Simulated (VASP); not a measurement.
# SrPd2 (Fm-3m) in VASP: single point with PBE

Aim: the single point of SrPd2 with PBE.

Everything below comes from runs of VASP 6.6.1. Logs are shortened: lines on timing, memory, paths and dates and some standing lists are left out, and cuts for length are marked.

## 1. The cell of the first run

The structure is cubic, space group Fm-3m (No. 225). The conventional cell has a = 6.741 Å, b = 6.741 Å, c = 6.741 Å, α = 90.00°, β = 90.00°, γ = 90.00°. Within 3.8 Å of Sr (site symmetry m-3m) lie 8 Pd at 2.92 Å. Pd (site symmetry -43m) has 4 Sr at 2.92 Å and 6 Pd at 3.37 Å within 3.8 Å.

The cell was generated, and may not be a known phase.

## 2. Single point, PBE, collinear spin

Input file INCAR:

```
PREC = Accurate ; ENCUT = 500
EDIFF = 1E-6 ; ISMEAR = 0
SIGMA = 0.1 ; LREAL = False
LASPH = True ; NELM = 200
ALGO = Normal ; ISIF = 2
LWAVE = False ; LCHARG = False
ISPIN = 2 ; MAGMOM = 0 1 1
LORBIT = 11 ; LMAXMIX = 4
GGA = PE ; NBANDS = 26
GGA_COMPAT = False
```

Input file KPOINTS:

```
Automatic mesh
0
Gamma
  4 4 4
```

Input file POSCAR:

```
SrPd2
1.0
    0.0000000000      3.3702560640      3.3702560640
    3.3702560640      0.0000000000      3.3702560640
    3.3702560640      3.3702560640      0.0000000000
Sr Pd
1 2
Direct
    0.0000000000      0.0000000000      0.0000000000
    0.2500000000      0.2500000000      0.2500000000
    0.7500000000      0.7500000000      0.7500000000
```

Potentials or basis: VASP PAW PBE potentials, release 64 (Sr_sv, Pd).

Started as:

```sh
$ cat potpaw_PBE.64/Sr_sv/POTCAR potpaw_PBE.64/Pd/POTCAR > POTCAR
$ mpirun -np 1 vasp_std > vasp.out
```

OUTCAR:

```text
PREC = Accurate
   ENCUT = 500
   EDIFF = 1E-6
   ISMEAR = 0
   LREAL = False
   LASPH = True
   NELM = 200
   ISIF = 2
   ISPIN = 2
   LORBIT = 11
   GGA = PE

 ion  position               nearest neighbor table
   1  0.000  0.000  0.000-   2 2.92   3 2.92   3 2.92   3 2.92   3 2.92   2 2.92   2 2.92   2 2.92

   2  0.250  0.250  0.250-   1 2.92   1 2.92   1 2.92   1 2.92   3 3.37   3 3.37   3 3.37   3 3.37
                             3 3.37   3 3.37
   3  0.750  0.750  0.750-   1 2.92   1 2.92   1 2.92   1 2.92   2 3.37   2 3.37   2 3.37   2 3.37
                             2 3.37   2 3.37

  LATTYP: Found a face centered cubic cell.
 ALAT       =     6.7405121280

  Lattice vectors:

 A1 = (   0.0000000000,   3.3702560640,   3.3702560640)
 A2 = (   3.3702560640,   0.0000000000,   3.3702560640)
 A3 = (   3.3702560640,   3.3702560640,   0.0000000000)

Analysis of symmetry for initial positions (statically):
=====================================================================
 Subroutine PRICEL returns:
 Original cell was already a primitive cell.

 Routine SETGRP: Setting up the symmetry group for a
 face centered cubic supercell.

 Subroutine GETGRP returns: Found 48 space group operations
 (whereof 48 operations were pure point group operations)
 out of a pool of 48 trial point group operations.

The static configuration has the point symmetry O_h .

Analysis of symmetry for dynamics (positions and initial velocities):
=====================================================================
 Subroutine PRICEL returns:
 Original cell was already a primitive cell.

 Routine SETGRP: Setting up the symmetry group for a
 face centered cubic supercell.

 Subroutine GETGRP returns: Found 48 space group operations
 (whereof 48 operations were pure point group operations)
 out of a pool of 48 trial point group operations.

The dynamic configuration has the point symmetry O_h .

Analysis of structural, dynamic, and magnetic symmetry:
=====================================================================
 Subroutine PRICEL returns:
 Original cell was already a primitive cell.

 Routine SETGRP: Setting up the symmetry group for a
 face centered cubic supercell.

 Subroutine GETGRP returns: Found 48 space group operations
 (whereof 48 operations were pure point group operations)
 out of a pool of 48 trial point group operations.

The overall configuration has the point symmetry O_h .

 Subroutine INISYM returns: Found 48 space group operations
 (whereof 48 operations are pure point group operations),
 and found     1 'primitive' translations

----------------------------------------------------------------------------------------

                                     Primitive cell

  volume of cell :      76.5630

  direct lattice vectors                    reciprocal lattice vectors
     0.000000000  3.370256064  3.370256064    -0.148356680  0.148356680  0.148356680
     3.370256064  0.000000000  3.370256064     0.148356680 -0.148356680  0.148356680
     3.370256064  3.370256064  0.000000000     0.148356680  0.148356680 -0.148356680

  length of vectors
     4.766261834  4.766261834  4.766261834     0.256961307  0.256961307  0.256961307

  position of ions in fractional coordinates (direct lattice)
     0.000000000  0.000000000  0.000000000
     0.250000000  0.250000000  0.250000000
     0.750000000  0.750000000  0.750000000

  ion indices of the primitive-cell ions
   primitive index   ion index
                 1           1
                 2           2
                 3           3

----------------------------------------------------------------------------------------

 KPOINTS: Automatic mesh

Automatic generation of k-mesh.
 Grid dimensions read from file:
 generate k-points for:    4    4    4

 Generating k-lattice:

  Cartesian coordinates                     Fractional coordinates (reciprocal lattice)
    -0.037089170  0.037089170  0.037089170     0.250000000  0.000000000  0.000000000
     0.037089170 -0.037089170  0.037089170     0.000000000  0.250000000  0.000000000
     0.037089170  0.037089170 -0.037089170     0.000000000  0.000000000  0.250000000

  Length of vectors
     0.064240327  0.064240327  0.064240327

  Shift w.r.t. Gamma in fractional coordinates (k-lattice)
     0.000000000  0.000000000  0.000000000

 Subroutine IBZKPT returns following result:
 ===========================================

 Found      8 irreducible k-points:

 Following reciprocal coordinates:
            Coordinates               Weight
  0.000000  0.000000  0.000000      1.000000
  0.250000  0.000000  0.000000      8.000000
  0.500000  0.000000  0.000000      4.000000
  0.250000  0.250000  0.000000      6.000000
  0.500000  0.250000  0.000000     24.000000
 -0.250000  0.250000  0.000000     12.000000
  0.500000  0.500000  0.000000      3.000000
 -0.250000  0.500000  0.250000      6.000000
   k-points           NKPTS =      8   k-points in BZ     NKDIM =      8   number of bands    NBANDS=     26
   number of dos      NEDOS =    301   number of ions     NIONS =      3
   total plane-waves  NPLWV =  46656
   dimension x,y,z NGX =    36 NGY =   36 NGZ =   36
   dimension x,y,z NGXF=    72 NGYF=   72 NGZF=   72
   ions per type =               1   2
   NGX,Y,Z   is equivalent  to a cutoff of  12.56, 12.56, 12.56 a.u.
   NGXF,Y,Z  is equivalent  to a cutoff of  25.11, 25.11, 25.11 a.u.
 SYSTEM =  unknown system
   PREC   = accura    normal or accurate (medium, high low for compatibility)
   ISTART =      0    job   : 0-new  1-cont  2-samecut
   ICHARG =      2    charge: 1-file 2-atom 10-const
   ISPIN  =      2    spin polarized calculation?
   LNONCOLLINEAR =      F non collinear calculations
   LSORBIT =      F    spin-orbit coupling
   LASPH  =      T    aspherical Exc in radial PAW
   ENCUT  =  500.0 eV  36.75 Ry    6.06 a.u.   8.69  8.69  8.69*2*pi/ulx,y,z
   NELM   =    200;   NELMIN=  2; NELMDL= -5     # of ELM steps
   EDIFF  = 0.1E-05   stopping-criterion for ELM
   LREAL  =      F    real-space projection
   EDIFFG = 0.1E-04   stopping-criterion for IOM
   NSW    =      0    number of steps for IOM
   IBRION =     -1    ionic relax: 0-MD 1-quasi-New 2-CG
   NFREE  =      0    steps in history (QN), initial steepest desc. (CG)
   ISIF   =      2    stress and relaxation
   ISYM   =      2    0-nonsym 1-usesym 2-fastsym
   POTIM  = 0.5000    time-step for ionic-motion
   TEBEG  =    0.0;   TEEND  =   0.0 temperature during run
   PSTRESS=    0.0 pullay stress
   NELECT =      30.0000    total number of electrons
   NUPDOWN=      -1.0000    fix difference up-down
   EMIN   =  10.00;   EMAX   =-10.00  energy-range for DOS
   EFERMI =   0.00;   METHOD = LEGACY
   ISMEAR =     0;   SIGMA  =   0.10  broadening in eV -4-tet -1-fermi 0-gaus
   EFERMI_NEDOS =   21; number of points for ismear=-14 and -15
   IALGO  =     38    algorithm
   IMIX   =      4    mixing-type and parameters
     AMIX     =   0.40;   BMIX     =  1.00
     AMIX_MAG =   1.60;   BMIX_MAG =  1.00
  volume/ion in A,a.u.               =      25.52       172.22
  Fermi-wavevector in a.u.,A,eV,Ry     =   1.197960  2.263816 19.525835  1.435108
  Thomas-Fermi vector in A             =   2.333861
   LORBIT       =     11    0 simple, 1 ext, 2 COOP (PROOUT), +10 PAW based schemes
   GGA     = PE    functional components
   LHFCALC =     F    Hartree Fock is set to
   AEXX    =    0.0000 exact exchange contribution
   IVDW    =     0    specifies the selected vdW correction
   LEPSILON=     F    determine dielectric tensor
   LRPA    =     F    only Hartree local field effects (RPA)
 spin polarized calculation
 Gauss-broadening in eV      SIGMA  =   0.10
  energy-cutoff  :      500.00
  volume of cell :       76.56
 maximum number of plane-waves:      1964
 NGX is ok and might be reduce to    36
   NGX = 17   NGY = 17   NGZ = 17

 number of electron      29.9999990 magnetization       0.0001978

 number of electron      29.9999990 magnetization      -0.0000952

 Free energy of the ion-electron system (eV)
  ---------------------------------------------------
  ext. energy  EPLUGINS =         0.00000000
  ---------------------------------------------------
  free energy    TOTEN  =       -11.82302782 eV

  energy without entropy =      -11.81489717  energy(sigma->0) =      -11.81896249

 E-fermi :   4.2964     XC(G=0):  -9.8693

 val. band max:        3.7675399142   @ k =   0.5000   0.5000   0.0000
 cond. band min:       4.3941498012   @ k =   0.5000   0.2500   0.0000
 fundamental gap:      0.6266098870
 Fermi energy:         4.2963656415

 spin component 1

 k-point     1 :       0.0000    0.0000    0.0000
  band No.  band energies     occupation
      1     -30.4823      1.00000
      2     -12.6387      1.00000
      3     -12.6387      1.00000
      4     -12.6387      1.00000
      5      -0.2237      1.00000
      6       0.9248      1.00000
[... 18 lines left out ...]
     25      13.7999      0.00000
     26      15.6596      0.00000
[... 179 lines left out ...]
      3     -12.6822      1.00000
      4     -12.6462      1.00000
      5       1.1618      1.00000
      6       1.1618      1.00000
[... 18 lines left out ...]
     25      15.6887      0.00000
     26      15.6887      0.00000
 Fermi energy:         4.2963656415

 spin component 2

 k-point     1 :       0.0000    0.0000    0.0000
  band No.  band energies     occupation
      1     -30.4824      1.00000
      2     -12.6387      1.00000
      3     -12.6387      1.00000
      4     -12.6387      1.00000
      5      -0.2237      1.00000
      6       0.9248      1.00000
[... 18 lines left out ...]
     25      13.7999      0.00000
     26      15.6597      0.00000
[... 180 lines left out ...]
      4     -12.6462      1.00000
      5       1.1618      1.00000
      6       1.1618      1.00000
[... 18 lines left out ...]
     25      15.6887      0.00000
     26      15.6887      0.00000

------------------------ aborting loop because EDIFF is reached ----------------------------------------

  FORCE on cell =-STRESS in cart. coord.  units (eV):
  Direction    XX          YY          ZZ          XY          YZ          ZX
  --------------------------------------------------------------------------------------
  -------------------------------------------------------------------------------------
  Total        0.1220875      0.1220875      0.1220875      0.0000000     -0.0000000     -0.0000000
  in kB        2.5548369      2.5548369      2.5548369      0.0000000     -0.0000000     -0.0000000
  external PRESSURE =       2.5548369 kB  Pullay stress =       0.0000000 kB

 VOLUME and BASIS-vectors are now :
 -----------------------------------------------------------------------------
  energy-cutoff  :      500.00
  volume of cell :       76.56
      direct lattice vectors                 reciprocal lattice vectors
     0.000000000  3.370256064  3.370256064    -0.148356680  0.148356680  0.148356680
     3.370256064  0.000000000  3.370256064     0.148356680 -0.148356680  0.148356680
     3.370256064  3.370256064  0.000000000     0.148356680  0.148356680 -0.148356680

 POSITION                                       TOTAL-FORCE (eV/Angst)
 -----------------------------------------------------------------------------------
      0.00000      0.00000      0.00000        -0.000000     -0.000000     -0.000000
      1.68513      1.68513      1.68513         0.000000      0.000000      0.000000
      5.05538      5.05538      5.05538        -0.000000     -0.000000     -0.000000
 -----------------------------------------------------------------------------------
    total drift:                                0.000000      0.000000      0.000000

  FREE ENERGIE OF THE ION-ELECTRON SYSTEM (eV)
  ---------------------------------------------------
  free  energy   TOTEN  =       -11.8230278155 eV

  energy  without entropy=      -11.8148971733  energy(sigma->0) =      -11.81896249

 total charge

# of ion       s       p       d       tot
------------------------------------------
    1        2.067   5.734   0.315   8.115
    2        0.404   0.134   8.740   9.278
    3        0.404   0.134   8.740   9.278
--------------------------------------------------
tot          2.875   6.002  17.795  26.672

 magnetization (x)

# of ion       s       p       d       tot
------------------------------------------
    1        0.000  -0.000   0.000   0.000
    2       -0.000   0.000  -0.000  -0.000
    3       -0.000   0.000  -0.000  -0.000
--------------------------------------------------
tot         -0.000  -0.000  -0.000  -0.000
```

It took 34 s on 1 thread of Intel Xeon 8481C, shared host; peak memory 0.24 GiB.

Results:

| Property | Result |
| --- | --- |
| Free energy | -11.8230 eV |
| Pressure | 0.3 GPa |
| Band gap on the k mesh | zero (filled and empty bands overlap) |
| Net moment | 0.00 μB per cell |
| Valence electrons inside the program's atomic spheres | Sr 8.12; Pd 9.28 |

Caveat: the k points lie up to 0.40 Å⁻¹ apart, too coarse for converged energies and pressures of a metal.

The gap in the log of VASP goes by the Fermi energy; the results here count the filled bands.